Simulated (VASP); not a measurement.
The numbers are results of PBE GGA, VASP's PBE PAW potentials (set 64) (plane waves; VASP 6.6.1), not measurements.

The input files of a VASP run:

INCAR:
```
ALGO = Normal
EDIFF = 1E-7
ENCUT = 400
GGA = PE
ISIF = 2
ISMEAR = -5
LASPH = .TRUE.
LCHARG = .TRUE.
LEFG = .TRUE.
LMAXMIX = 4
LORBIT = 11
LREAL = .FALSE.
LWAVE = .FALSE.
NEDOS = 601
NELM = 100
PREC = Accurate
SYSTEM = SnS
```

### POSCAR
```
SnS
4.0286270
  1.0000000347   0.0000000000   0.0000000000
  0.0000000000   1.0975456911   0.0000000000
  0.0000000000   0.0000000000   2.8482917152
Sn S
4 4
Cartesian
  0.2500000087   0.4146773601   1.7720010851
  0.2500000087   0.1340954855   0.3478552275
  0.7500000260   0.6828683310   1.0762906301
  0.7500000260   0.9634502056   2.5004364876
  0.2500000087   0.0202390299   0.9957647478
  0.2500000087   0.5285338157   2.4199106054
  0.7500000260   1.0773066612   1.8525269674
  0.7500000260   0.5690118754   0.4283811098
```

### KPOINTS
```
K-points
0
gamma
  6 6 3
0 0 0
```

POTCAR, in this order: Sn_d S (PBE.64 set). Program: vasp_std.

### Question
Predict the energy per atom (σ→0).

### Answer

| Quantity | Result |
|---|---|
| energy per atom (σ→0) | -427.7 kJ/mol of atoms |

OSZICAR:
```
...
DAV:   9    -0.354604329240E+02   -0.64376E-04   -0.13982E-02  3904   0.719E-01    0.162E-01
DAV:  10    -0.354606758722E+02   -0.24295E-03   -0.11655E-03  3696   0.165E-01    0.106E-01
DAV:  11    -0.354608392190E+02   -0.16335E-03   -0.46462E-04  4376   0.110E-01    0.305E-02
DAV:  12    -0.354608160176E+02    0.23201E-04   -0.94298E-05  3992   0.490E-02    0.115E-02
DAV:  13    -0.354608191924E+02   -0.31748E-05   -0.12750E-05  3976   0.156E-02    0.632E-03
DAV:  14    -0.354608194336E+02   -0.24118E-06   -0.10489E-06  3312   0.549E-03    0.232E-03
DAV:  15    -0.354608193645E+02    0.69100E-07   -0.13906E-07  2272   0.261E-03
   1 F= -.35460819E+02 E0= -.35460819E+02  d E =0.000000E+00
```

The compound is SnS in the sg62 structure. It was relaxed first, which changed the volume by +6 %.
